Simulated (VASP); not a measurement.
# Lanthanum with r2SCAN: from relaxation to properties, part 4 of 5

Aim: relax Lanthanum with r2SCAN, compute its properties on that cell and hold them against experiment. The start is a cell from a database of measured crystal structures.

VASP 6.6.1; r2SCAN; plane waves and PAW (La).

Still holding for the runs below: The k-mesh is coarse for a metal.

So far. Step 8 (Volume scan with r2SCAN (run 3)): The pressure falls from 1.08 to 0.52 GPa. Step 8 (Volume scan with r2SCAN (run 3)): The run ends at a pressure of 0.52 GPa.

## Step 9: Volume scan with r2SCAN (run 4)

Input file INCAR:

```
SYSTEM = La
PREC = Accurate
ENCUT = 400
EDIFF = 1E-06
NELM = 100
ISMEAR = 1
SIGMA = 0.2
LREAL = .FALSE.
ALGO = Normal
METAGGA = R2SCAN
LASPH = .TRUE.
NBANDS = 28
LORBIT = 11
LWAVE = .FALSE.
LCHARG = .FALSE.
KPAR = 4
ISIF = 2
```

Input file POSCAR:

```
La
1.0
    3.7570110551      0.0000000000      0.0000000000
   -1.8785055275      3.2536670160      0.0000000000
    0.0000000000      0.0000000000     12.1302474925
La
4
Direct
    0.0000000000      0.0000000000      0.0000000000
    0.0000000000      0.0000000000      0.5000000000
    0.3333333333      0.6666666667      0.7500000000
    0.6666666667      0.3333333333      0.2500000000
```

Input file KPOINTS:

```
Automatic mesh
0
Gamma
7 7 2
0 0 0
```

Potentials, in the order of the species: La (PBE family, release 64).

On the command line:

```sh
$ mpirun -np 4 vasp_std
```

The program printed:

```text
[... set-up lines as in an earlier step ...]
 entering main loop
       N       E                     dE             d eps       ncg     rms          rms(c)
DAV:   1     0.449941878835E+03    0.44994E+03   -0.13110E+04   896   0.178E+03
[... 1 cycle as in an earlier step ...]
DAV:   3    -0.117970527881E+03   -0.10317E+03   -0.10166E+03  1568   0.252E+02
DAV:   4    -0.130706377603E+03   -0.12736E+02   -0.12279E+02  1680   0.845E+01
DAV:   5    -0.132807532845E+03   -0.21012E+01   -0.20239E+01  1760   0.327E+01    0.571E+00
DAV:   6    -0.118961393659E+03    0.13846E+02   -0.44971E+00  1560   0.147E+01    0.294E+00
[...]
DAV:  12    -0.119006774834E+03    0.20286E-05   -0.31592E-05  1432   0.341E-02    0.563E-03
DAV:  13    -0.119006769531E+03    0.53025E-05   -0.24971E-06  1056   0.195E-02    0.159E-03
DAV:  14    -0.119006769186E+03    0.34501E-06   -0.52120E-07   808   0.138E-02
   1 F= -.11900677E+03 E0= -.11900931E+03  d E =0.761697E-02
```

Elapsed: 54 s, on 4 MPI ranks of Intel Xeon Platinum 8488C (Sapphire Rapids), shared host; peak memory 1 GiB; 3.3 min of CPU time.

OUTCAR, selected parts (step 9):

```text
  Total       -0.0050128     -0.0050128      0.0235097     -0.0000000      0.0000000     -0.0000000
  in kB       -0.0541638     -0.0541638      0.2540221     -0.0000000      0.0000000     -0.0000000
  external PRESSURE =       0.0485648 kB  Pullay stress =       0.0000000 kB

 POSITION                                       TOTAL-FORCE (eV/Angst)
 -----------------------------------------------------------------------------------
      0.00000      0.00000      0.00000         0.000000     -0.000000     -0.000000
      0.00000      0.00000      6.06512         0.000000     -0.000000     -0.000000
     -0.00000      2.16911      9.09769         0.000000      0.000000     -0.000000
      1.87851      1.08456      3.03256        -0.000000     -0.000000      0.000000
 -----------------------------------------------------------------------------------
    total drift:                               -0.000000     -0.000000     -0.000000

  FREE ENERGIE OF THE ION-ELECTRON SYSTEM (eV)
  ---------------------------------------------------
  free  energy   TOTEN  =      -119.0067691862 eV

  energy  without entropy=     -119.0143861587  energy(sigma->0) =     -119.00930818

[... 2 parts as in an earlier step ...]

[... 1 further part left out ...]
[key lines of the parts left out:]
E-fermi :   7.9640
```

The pressure falls from 0.52 to 0.00 GPa.

The run ends at a pressure of 0.00 GPa.

## Step 10: Volume scan with r2SCAN (run 5)

INCAR is that of step 9.

Input file POSCAR:

```
La
1.0
    3.7818926481      0.0000000000      0.0000000000
   -1.8909463240      3.2752151077      0.0000000000
    0.0000000000      0.0000000000     12.2105825985
La
4
Direct
    0.0000000000      0.0000000000      0.0000000000
    0.0000000000      0.0000000000      0.5000000000
    0.3333333333      0.6666666667      0.7500000000
    0.6666666667      0.3333333333      0.2500000000
```

KPOINTS is that of step 9.

On the command line:

```sh
$ mpirun -np 4 vasp_std
```

The program printed:

```text
[... set-up lines as in an earlier step ...]
 entering main loop
       N       E                     dE             d eps       ncg     rms          rms(c)
DAV:   1     0.442018795048E+03    0.44202E+03   -0.12907E+04   896   0.173E+03
DAV:   2    -0.196121248657E+02   -0.46163E+03   -0.45426E+03  1368   0.430E+02
DAV:   3    -0.118793758744E+03   -0.99182E+02   -0.97735E+02  1560   0.246E+02
DAV:   4    -0.131010946949E+03   -0.12217E+02   -0.11758E+02  1680   0.825E+01
[...]
DAV:  12    -0.119002671199E+03    0.15782E-05   -0.41643E-05  1584   0.376E-02    0.588E-03
DAV:  13    -0.119002666210E+03    0.49894E-05   -0.25091E-06  1064   0.165E-02    0.166E-03
DAV:  14    -0.119002665420E+03    0.78988E-06   -0.43149E-07   856   0.125E-02
   1 F= -.11900267E+03 E0= -.11900548E+03  d E =0.845314E-02
```

It took 66 s on 4 MPI ranks; peak memory 1 GiB; 4 min of CPU time.

From OUTCAR (step 10):

```text
  Total       -0.4492559     -0.4492559     -0.4104051     -0.0000000      0.0000000     -0.0000000
  in kB       -4.7590356     -4.7590356     -4.3474834     -0.0000000      0.0000000     -0.0000000
  external PRESSURE =      -4.6218515 kB  Pullay stress =       0.0000000 kB

 POSITION                                       TOTAL-FORCE (eV/Angst)
 -----------------------------------------------------------------------------------
      0.00000      0.00000      0.00000         0.000000     -0.000000      0.000000
      0.00000      0.00000      6.10529         0.000000     -0.000000      0.000000
     -0.00000      2.18348      9.15794         0.000000     -0.000000     -0.000000
      1.89095      1.09174      3.05265        -0.000000      0.000000     -0.000000
 -----------------------------------------------------------------------------------
    total drift:                                0.000000     -0.000000      0.000000

  FREE ENERGIE OF THE ION-ELECTRON SYSTEM (eV)
  ---------------------------------------------------
  free  energy   TOTEN  =      -119.0026654200 eV

  energy  without entropy=     -119.0111185617  energy(sigma->0) =     -119.00548313

[... 1 part as in an earlier step ...]

[... 2 further parts left out ...]
[key lines of the parts left out:]
E-fermi :   7.7688
```

The pressure falls from 0.00 to -0.46 GPa.

The run ends at a pressure of -0.46 GPa.

## Step 11: Volume scan with r2SCAN (run 6)

INCAR is that of step 10.

Input file POSCAR:

```
La
1.0
    3.8064510807      0.0000000000      0.0000000000
   -1.9032255403      3.2964833342      0.0000000000
    0.0000000000      0.0000000000     12.2898743177
La
4
Direct
    0.0000000000      0.0000000000      0.0000000000
    0.0000000000      0.0000000000      0.5000000000
    0.3333333333      0.6666666667      0.7500000000
    0.6666666667      0.3333333333      0.2500000000
```

KPOINTS is that of step 10.

On the command line:

```sh
$ mpirun -np 4 vasp_std
```

The program printed:

```text
[... set-up lines as in an earlier step ...]
 entering main loop
       N       E                     dE             d eps       ncg     rms          rms(c)
DAV:   1     0.449260081236E+03    0.44926E+03   -0.12973E+04   904   0.174E+03
DAV:   2    -0.100734843441E+02   -0.45933E+03   -0.45206E+03  1328   0.429E+02
DAV:   3    -0.118180623723E+03   -0.10811E+03   -0.10659E+03  1584   0.251E+02
DAV:   4    -0.130806044352E+03   -0.12625E+02   -0.12294E+02  1680   0.846E+01
[...]
DAV:  12    -0.118990290751E+03    0.47818E-05   -0.22950E-05  1464   0.378E-02    0.582E-03
DAV:  13    -0.118990284318E+03    0.64332E-05   -0.26672E-06  1064   0.175E-02    0.114E-03
DAV:  14    -0.118990284042E+03    0.27580E-06   -0.65029E-07   880   0.150E-02
   1 F= -.11899028E+03 E0= -.11899321E+03  d E =0.878407E-02
```

Run time: 52 s. Hardware: 4 MPI ranks; peak memory 1 GiB; 3.1 min of CPU time.

Parts of OUTCAR (step 11):

```text
  Total       -0.8739485     -0.8739485     -0.8258031     -0.0000000      0.0000000      0.0000000
  in kB       -9.0798331     -9.0798331     -8.5796286     -0.0000000      0.0000000      0.0000000
  external PRESSURE =      -8.9130983 kB  Pullay stress =       0.0000000 kB

 POSITION                                       TOTAL-FORCE (eV/Angst)
 -----------------------------------------------------------------------------------
      0.00000      0.00000      0.00000        -0.000000      0.000000     -0.000000
      0.00000      0.00000      6.14494        -0.000000      0.000000     -0.000000
     -0.00000      2.19766      9.21741        -0.000000      0.000000     -0.000000
      1.90323      1.09883      3.07247         0.000000     -0.000000      0.000000
 -----------------------------------------------------------------------------------
    total drift:                                0.000000     -0.000000     -0.000000

  FREE ENERGIE OF THE ION-ELECTRON SYSTEM (eV)
  ---------------------------------------------------
  free  energy   TOTEN  =      -118.9902840420 eV

  energy  without entropy=     -118.9990681163  energy(sigma->0) =     -118.99321207

[... 1 part as in an earlier step ...]

[... 2 further parts left out ...]
[key lines of the parts left out:]
E-fermi :   7.5807
```

The pressure falls from -0.46 to -0.89 GPa.

The run ends at a pressure of -0.89 GPa.

## Step 12: Volume scan with r2SCAN (run 7)

A prediction first. A parabola through the 6 pressures of evenly scaled cells so far, P = 0.00 -24.5 t +44 t² GPa with t = ln(V/V₁) and V₁ the volume at scale 1, gives -1.28 GPa at t = +0.0583.

INCAR is that of step 11.

Input file POSCAR:

```
La
1.0
    3.8306966458      0.0000000000      0.0000000000
   -1.9153483228      3.3174806094      0.0000000000
    0.0000000000      0.0000000000     12.3681558825
La
4
Direct
    0.0000000000      0.0000000000      0.0000000000
    0.0000000000      0.0000000000      0.5000000000
    0.3333333333      0.6666666667      0.7500000000
    0.6666666667      0.3333333333      0.2500000000
```

KPOINTS is that of step 11.

On the command line:

```sh
$ mpirun -np 4 vasp_std
```

The program printed:

```text
[... set-up lines as in an earlier step ...]
 entering main loop
       N       E                     dE             d eps       ncg     rms          rms(c)
DAV:   1     0.447041994837E+03    0.44704E+03   -0.13110E+04   904   0.176E+03
DAV:   2    -0.144923767060E+02   -0.46153E+03   -0.45482E+03  1336   0.423E+02
DAV:   3    -0.118222586174E+03   -0.10373E+03   -0.10217E+03  1536   0.248E+02
DAV:   4    -0.130739434528E+03   -0.12517E+02   -0.12120E+02  1672   0.835E+01
[...]
DAV:  14    -0.118970297297E+03    0.27717E-05   -0.82824E-07   832   0.108E-02    0.126E-03
DAV:  15    -0.118970295482E+03    0.18154E-05   -0.49910E-07   760   0.130E-02    0.372E-04
DAV:  16    -0.118970295588E+03   -0.10653E-06   -0.24982E-07   712   0.916E-03
   1 F= -.11897030E+03 E0= -.11897321E+03  d E =0.875755E-02
```

The job ended after 54 s (4 MPI ranks; peak memory 1 GiB).

Parts of OUTCAR (step 12):

```text
  Total       -1.2820215     -1.2820215     -1.2189604     -0.0000000      0.0000000     -0.0000000
  in kB      -13.0681702    -13.0681702    -12.4253631     -0.0000000      0.0000000     -0.0000000
  external PRESSURE =     -12.8539011 kB  Pullay stress =       0.0000000 kB

 POSITION                                       TOTAL-FORCE (eV/Angst)
 -----------------------------------------------------------------------------------
      0.00000      0.00000      0.00000        -0.000000      0.000000     -0.000000
      0.00000      0.00000      6.18408        -0.000000      0.000000     -0.000000
     -0.00000      2.21165      9.27612        -0.000000      0.000000     -0.000000
      1.91535      1.10583      3.09204         0.000000     -0.000000      0.000000
 -----------------------------------------------------------------------------------
    total drift:                                0.000000     -0.000000      0.000000

  FREE ENERGIE OF THE ION-ELECTRON SYSTEM (eV)
  ---------------------------------------------------
  free  energy   TOTEN  =      -118.9702955885 eV

  energy  without entropy=     -118.9790531373  energy(sigma->0) =     -118.97321477

[... 1 part as in an earlier step ...]

[... 2 further parts left out ...]
[key lines of the parts left out:]
E-fermi :   7.3996
```

The pressure falls from -0.89 to -1.29 GPa. The parabola predicted -1.28 GPa, +0.01 GPa off.

## Step 13: Comparing the runs

Times are for 4 MPI ranks of Intel Xeon Platinum 8488C (Sapphire Rapids), shared host. The series side by side:

| no. | volume scale | energy above the lowest point (meV/atom) | pressure (GPa) | time | memory (GiB) |
| --- | --- | --- | --- | --- | --- |
| 1 | 0.94 | 11.9 | 1.690 | 35 s | 0.92 |
| 2 | 0.96 | 5.31 | 1.078 | 41 s | 0.91 |
| 3 | 0.98 | 1.43 | 0.5174 | 36 s | 0.93 |
| 4 | 1 | 0 | 0.004856 | 54 s | 1.0 |
| 5 | 1.02 | 0.96 | -0.4622 | 66 s | 1.0 |
| 6 | 1.04 | 4.02 | -0.8913 | 52 s | 1.0 |
| 7 | 1.06 | 9.02 | -1.285 | 54 s | 1.0 |

## Step 14: Fit for r2SCAN

This step: Birch-Murnaghan fit, r2SCAN; plane waves and PAW (VASP 6.6.1).

No new run; the numbers come from the runs before.

This step gave:

| Item | Value |
| --- | --- |
| pressure derivative of the bulk modulus | 2.991 |
| r.m.s. error of the fit | 1.48e-5 eV/atom |
| minimum inside the sampled range | yes |
| bulk modulus | 24.81 GPa |
| equilibrium volume of the fit | 37.14 Å³/atom |

The energy above the fitted minimum by volume:

| volume (Å³/atom) | energy above the fitted minimum (eV/atom) |
| --- | --- |
| 34.85 | 0.0119 |
| 35.59 | 0.00529 |
| 36.33 | 0.00141 |
| 37.07 | -2.1e-5 |
| 37.81 | 9.4e-4 |
| 38.55 | 0.00400 |
| 39.29 | 0.00900 |

The fitted volume lies +0.18 % from the relaxed one. At a finite cutoff and mesh the minimum of the energy and the zero of the stress don't quite coincide, and the relaxation stops at a threshold.

[end of part 4 of 5]

[Lines on the potential files, build, host, timing and source positions are cut from VASP's logs without a mark.]

[Logs are printed without paths, hosts, clocks, repeated set-up lines and the standing remarks that a program may print on its own settings, such as how far it seeks lower states.]

[Hosts, paths, dates, database ids (printed as entryN), source tags and the programs' standing remarks are cut or masked in the printed files.]

[A measured line is paired with the nearest computed mode of its activity, which favours agreement.]

[In band tables of VASP the shares of atoms and orbitals are scaled to a sum of 1 inside the atoms' spheres.]
